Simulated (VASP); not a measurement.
Given:

```yaml
crystal:
  lattice:
    - [0.00000, 3.03535, 3.03535]
    - [3.03535, 0.00000, 3.03535]
    - [3.03535, 3.03535, 0.00000]
  atoms:
    - { symbol: Cu, position: [0.00824, 0.99176, 0.00824] }
    - { symbol: I, position: [0.25000, 0.25000, 0.25000] }
```

These are PBE GGA, VASP's PBE PAW potentials (set 64) (plane waves; VASP) values and carry that method's errors. Settings: 480 eV cut-off, 8×8×8 Γ-centred mesh, Gaussian smearing of 0.050 eV, potentials Cu I.

Unless said otherwise, spin-orbit coupling is left out, though it shifts the bands of the heavy elements here.

Question: Estimate the energy per atom (σ→0), largest force, band gap (on the k-mesh) with the smallest direct gap where there is one.

Answer: 
```json
{
  "band gap (on the k-mesh)": "1.12 eV",
  "smallest direct gap (on the k-mesh)": "1.12 eV",
  "energy per atom (σ→0)": "-268.2 kJ/mol of atoms",
  "largest_force": "0.120 eV/Å"
}
```

Total energies compare only between runs with the same potentials, cut-off and functional.

The compound is CuI in the zinc blende structure. This cell was strained or had an atom moved on purpose.
